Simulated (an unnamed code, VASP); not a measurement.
# Cross-check of MoS2 between VASP and the unnamed code

One calculation is typed for both programs; each brings its own data sets. How far apart do they land? The cell is taken from a series of runs on this material, whose earlier steps may have relaxed, scaled, displaced or heated it; both programs get it as it stands.

Calculated with the unnamed code; plane waves, with VASP 6.6.1 beside it; PBE.

## 1. Set-up

The cell holds 3 atoms: 1 Mo and 2 S. Its edges and angles: a = 3.154 Å, b = 3.154 Å, c = 29.500 Å, α = 90.0°, β = 90.0°, γ = 120.0°. Vacuum lies along c.

## 2. The unnamed code: G0W0 gap, PBE

The unnamed code runs on its default PAW (the set named soft_2) files.

Quasiparticle shifts depend on high empty states and on the cores, so they are the hardest test of two PAW sets.

input.yaml reads:

```yaml
crystal:
  lattice:
    - [3.1539850766, 0.0, 0.0]
    - [-1.5769925383, 2.7314311995, 0.0]
    - [0.0, 0.0, 29.5]
  atoms:
    - { symbol: Mo, position: [0.3333333333, 0.6666666667, 0.5] }
    - { symbol: S, position: [0.6666666667, 0.3333333333, 0.553136382] }
    - { symbol: S, position: [0.6666666667, 0.3333333333, 0.446863618] }
  periodic: [true, true, false]
kpoints:
  mp_grid: { grid: [9, 9, 1] }
hamiltonian:
  xc: pbe
scf:
  occupations: { method: fixed }
gw:
  n_empty_bands: 135
  ecut_chi: 38
  qp_bands: [v2, c2]
  qp_kpoints: band_edges
  screening: { model: contour_deformation }
```

Launch:

```bash
dft run input.yaml --threads 3 --pin off --max-ram 92160MiB --backend cuda --devices 1 --max-vram 13GiB --events-out ev --progress --plain --runs-dir out
```

Numbers of over 12 decimals in the logs are rounded to 6 here.

The log of the run:

```text
GPUs: using 1 of 1 available (devices: 1).
Engine: dft, x86_64-unknown-linux-gnu
Pseudopotentials: kind: paw
Pseudopotential: Mo, paw, valence charge 14, recommended cutoff 420 eV (normal), Mo.paw
Pseudopotential: S, paw, valence charge 6, recommended cutoff 420 eV (normal), S.paw
Functional definition: PBE
  parameter kappa = 0.804
  parameter beta = 0.066725
  exchange = pbe_x(kappa = kappa, mu = beta*pi^2/3)
  correlation = pbe_c(beta = beta)
device memory: the entry about to start is reckoned to put 1.1 GiB on a device that reports 39.0 GiB free (of which the cap on the GPU budget leaves the run 13.0 GiB)
GPU FFT provider: cuFFT
GPU libraries: cuBLAS 13.8.2, cuFFT 12.4.0, cuSOLVER 12.3.4
Crystal: 3 atoms, lattice volume = 254.139 Å³
Basis set: ecut = 420 eV, 4935 PW (Γ)
Bands: 17, of which v1, the nominal top of the filled ones, is band 13 counted from 1 (12 counted from 0)
Symmetry: 12 space group operations
Space group: P-6m2 (ITA 187), of the structure as read, at distance tolerance 6.3e-5 Å
k-points: 12 of 81 (time reversal used)
Non-local potential: Mo, projectors of the file, l = 0: 3, l = 1: 2, l = 2: 2, l = 3: 1
Non-local potential: S, projectors of the file, l = 0: 2, l = 1: 2, l = 2: 2
PAW form: soft (Blöchl's): semilocal exchange-correlation on the pseudo side does not see the compensation charge
PAW one-centre angular grid: Mo, 590 points (default); XC on 64 Gauss nodes
PAW one-centre angular grid: S, 110 points (default); XC on 64 Gauss nodes
Initial density: superposition of atomic densities (neutral atoms: chi_scale 0, normalization atom), corrected by the library's trained network
Initial wavefunctions: pseudopotential atomic-orbital guess
GPU buffer pool allocated for 115200 grid points (all kernels)
GPU transforms: local potential and band sums: pruned to the plane-wave sphere, on 24×24×200
Functional: x = pbe(κ = 0.804, μ = 0.219515), c = pbe(β = 0.066725)
SCF iter   1: F=—  HF=-6762.797440 eV  |F-HF|=—  |Δ(HF+E_count)|=         —  Δρ=2.54e-3  dr2=5.92e-3  ethr=1.77e-3  ⟨swp⟩=7.8  Hψ=1417  notcnv=0  defer=24
preconditioner: auto → none  [insulator: Δε(μ)=1.778 eV  Ē_g=8.112 eV  n_scr=16 (ndim 8)  ℏωp=9.9 eV  f_vac=0.761  ε∞_Penn≈2.5]
SCF iter   2: F=—  HF=-6762.805400 eV  |F-HF|=—  |Δ(HF+E_count)|=   7.96e-3  Δρ=1.73e-3  dr2=1.14e-2  ethr=2.28e-5  ⟨swp⟩=4.7  Hψ=679  notcnv=0  defer=24
SCF iter   3: F=—  HF=-6762.806410 eV  |F-HF|=—  |Δ(HF+E_count)|=   1.01e-3  Δρ=1.36e-3  dr2=8.50e-3  ethr=2.28e-5  ⟨swp⟩=4.7  Hψ=479  notcnv=0  defer=24
SCF iter   4: F=—  HF=-6762.806675 eV  |F-HF|=—  |Δ(HF+E_count)|=   2.65e-4  Δρ=5.14e-4  dr2=9.75e-4  ethr=2.28e-5  ⟨swp⟩=2.3  Hψ=256  notcnv=0  defer=24
SCF iter   5: F=—  HF=-6762.806869 eV  |F-HF|=—  |Δ(HF+E_count)|=   1.94e-4  Δρ=8.19e-5  dr2=5.99e-6  ethr=3.75e-6  ⟨swp⟩=3.0  Hψ=400  notcnv=0  defer=24
SCF iter   6: F=—  HF=-6762.806886 eV  |F-HF|=—  |Δ(HF+E_count)|=   1.74e-5  Δρ=2.46e-5  dr2=5.43e-6  ethr=2.30e-8  ⟨swp⟩=3.5  Hψ=495  notcnv=0  defer=24
SCF iter   7: F=—  HF=-6762.806886 eV  |F-HF|=—  |Δ(HF+E_count)|=   5.88e-7  Δρ=7.75e-6  dr2=1.77e-7  ethr=2.09e-8  ⟨swp⟩=2.6  Hψ=305  notcnv=0  defer=24
SCF iter   8: F=-6762.806886 eV  HF=-6762.806886 eV  |F-HF|=1.69e-8  |Δ(HF+E_count)|=   5.33e-8  Δρ=2.54e-6  dr2=2.60e-8  ethr=3.85e-10  ⟨swp⟩=11.6  Hψ=1266  notcnv=0
SCF 1 converged in 8 iterations: F = -6762.806886 eV  dr2 = 2.60e-8
  greatest PAW one-centre occupation: 0.998 electrons in one spin orbital (limit 2), on the Mo atom at site 0 (counted from 0), in its partial waves of l = 0
device memory: the entry about to start is reckoned to put 1.2 GiB (of the 1.3 GiB reckoned in all, the device holds 0.1 GiB already) on a device that reports 36.6 GiB free (of which the cap on the GPU budget leaves the run 12.9 GiB)
NSCF: frozen V_eff on 12 k-points, pencils in batches of 32, up to order 68
the band table was solved once the SCF had ended and its energy, with any forces and stress, was formed, with the checks that follow a solve (1867 applications of the Hamiltonian). They found nothing against the state; the energy, forces and stress were not computed again (output.eigenvalues in the input reference)
device memory: the entry about to start is reckoned to put 4.4 GiB on a device that reports 44.0 GiB free (of which the cap on the GPU budget leaves the run 13.0 GiB)
NSCF: frozen V_eff on 12 k-points
G₀W₀ screening: q 1/12
[... further progress lines ...]
device memory: the entry about to start is reckoned to put 0.6 GiB on a device that reports 35.3 GiB free (of which the cap on the GPU budget leaves the run 13.0 GiB)
NSCF: frozen V_eff on 1 k-points
SCF converged after 8 iterations
Free energy (F): -6762.806886 eV
Harris-Foulkes:  -6762.806886 eV  (|F-HF|=1.69e-8)
Internal energy: -6762.806886 eV  (E = F + TS)
E sigma→0 (E₀):  -6762.806886 eV
Fermi energy:    -5.920078 eV
--- Per-component energies (eV) ---
  E_band       = -575.823760
  E_kinetic    = 656.242940
  E_local      = -43989.732538  (includes V_loc(G=0)·N_el)
  E_nonlocal   = 199.138782
  E_hartree    = 21558.449609
  E_xc         = -378.539284
  E_vxc        = -405.024602  (∫ρ·V_xc dr)
  E_paw        = -4401.550414  (= ΣΔE_a)
  E_vpaw       = -153.365967  (= ΣTr[D̂ρ^β])
  E_aug_tail   = 0.000040  (compensation charges beyond the density's cutoff)
  E_ewald      = 19593.183980
  E_smearing   = -0.000000  (= −TS)
  E_closure    = -0.000000  (closes the sum)
  Σ components = -6762.806886   (vs F -6762.806886, Δ=0.00e0)
--- Band table (eV; the first three rows and the last of 12) ---
  k-point 0: bands = [... 9 lower, -7.7730, -7.3682, -7.3682, -6.0020, -3.0806, -3.0806, -2.8444, -2.8444]
  k-point 1: bands = [... 9 lower, -8.2986, -7.6535, -7.0116, -6.0899, -3.3121, -3.2756, -3.0460, -2.7733]
  k-point 2: bands = [... 9 lower, -8.2327, -7.7917, -7.1659, -6.5319, -3.7531, -3.4277, -3.0977, -2.1897]
  k-point 11: bands = [... 9 lower, -9.4708, -8.8376, -8.1193, -5.9201, -4.1430, -2.8845, -2.3042, -0.9170]
--- G₀W₀: contour deformation, 6 samples at zero and on the imaginary axis and 2 off it, 81 q-points, 135 empty bands' worth ---
  eigenvalues of the whole cell's RPA ε∞ on this k-mesh (on a slab, of 1 + 4πα/V) = 1.1677, 3.9028, 3.9028; static W/v taken at q = 0 is 0.472602
  bands read: the sum over 148 bands ends inside a degenerate multiplet in 1 slot, whose members it reads at an even weight; the widest, k=0: bands 148 to 149 (counted from 1) at 1/2 each
  gw.qp_kpoints: band_edges: 12 of 12 stored k-points solved, in 1 pass; an edge of the gap read off the rows below is read off those points alone
    ik  band        ε_KS         Σx   Σc(E_QP)       V_xc       Z   E_QP_lin       E_QP  E_QP is
     0    12     -7.3682   -20.2668     1.9042   -18.6751  0.7279    -7.0579    -7.0556  root
     0    13     -6.0020   -18.5847     1.2440   -17.5846  0.7283    -5.7593    -5.7581  root
     0    14     -3.0806   -13.7226    -3.6181   -18.4666  0.7302    -1.9089    -1.9547  root
     0    15     -3.0806   -13.7226    -3.6181   -18.4666  0.7302    -1.9089    -1.9547  root
     1    12     -7.0116   -18.4758     2.3135   -16.1736  0.7321    -7.0004    -7.0004  root
     1    13     -6.0899   -18.9093     1.3076   -17.8682  0.7272    -5.8248    -5.8234  root
     1    14     -3.3121   -13.4002    -3.4749   -17.8937  0.7245    -2.2534    -2.2934  root
     1    15     -3.2756   -13.7554    -3.6867   -18.5739  0.7354    -2.0999    -2.1437  root
     2    12     -7.1659   -18.0182     2.5966   -15.3202  0.7270    -7.2676    -7.2673  root
     2    13     -6.5319   -19.2789     1.5108   -18.0469  0.7225    -6.2549    -6.2531  root
     2    14     -3.7531   -13.2599    -3.4355   -17.6966  0.7310    -2.7185    -2.7518  root
     2    15     -3.4277   -14.4531    -3.4731   -19.0262  0.7222    -2.2816    -2.3277  root
     3    12     -7.2129   -19.5389     2.3404   -17.3500  0.7247    -7.0620    -7.0614  root
     3    13     -6.9203   -18.7999     1.6503   -17.3598  0.7207    -6.7112    -6.7101  root
     3    14     -3.6369   -15.4165    -3.6414   -20.2402  0.7219    -2.4028    -2.4547  root
     3    15     -3.5671   -14.1334    -3.7215   -18.9336  0.7232    -2.4448    -2.4885  root
     4    12     -6.8669   -18.9376     2.3104   -16.7180  0.7321    -6.7763    -6.7761  root
     4    13     -6.6475   -18.1581     1.6319   -16.6420  0.7313    -6.5320    -6.5317  root
     4    14     -3.5935   -16.5088    -3.9324   -21.7138  0.7169    -2.2560    -2.3209  root
     4    15     -3.1608   -15.3887    -4.1607   -20.7132  0.7091    -1.9308    -1.9970  root
     5    12     -6.8454   -18.3138     2.4434   -15.8347  0.7336    -6.8812    -6.8811  root
     5    13     -6.3621   -19.3353     1.4512   -18.1742  0.7240    -6.0739    -6.0721  root
     5    14     -3.7374   -13.2102    -3.3501   -17.5536  0.7316    -2.7116    -2.7441  root
     5    15     -3.3903   -13.8220    -3.8207   -18.7928  0.7384    -2.1959    -2.2402  root
[...]
10    12     -7.8275   -19.3017     2.9302   -16.3501  0.7081    -7.8490    -7.8490  root
    10    13     -6.2140   -19.2058     1.1102   -18.4472  0.7289    -5.8648    -5.8624  root
    10    14     -3.7925   -16.0298    -3.4552   -20.6614  0.7226    -2.5658    -2.6162  root
    10    15     -2.7114   -15.3667    -4.3662   -20.8857  0.7023    -1.4778    -1.5587  root
    11    12     -8.1193   -19.9215     3.0734   -16.8731  0.6952    -8.0943    -8.0943  root
    11    13     -5.9201   -19.2579     0.8025   -18.8632  0.7309    -5.5151    -5.5123  root
    11    14     -4.1430   -16.2064    -3.1934   -20.5806  0.7288    -2.9191    -2.9623  root
    11    15     -2.8845   -12.6504    -4.0294   -17.7782  0.7304    -1.7409    -1.7861  root
```

The job ended after 23 s (1 × NVIDIA H100 80GB HBM3 (shared by up to 6 runs) with 3 threads of AMD EPYC 7R13 (Zen 3), shared host; peak memory 1.3 GiB).

(Continued in part 2 of 2.)

[Lines on the potential files, build, host, timing and source positions are cut from VASP's logs without a mark.]

[Logs are printed without paths, hosts, clocks, repeated set-up lines and the standing remarks that a program may print on its own settings, such as how far it seeks lower states.]

[Hosts, paths, dates, database ids (printed as entryN), source tags and the programs' standing remarks are cut or masked in the printed files.]

[VASP runs that did not converge can be left out without a line of their own.]
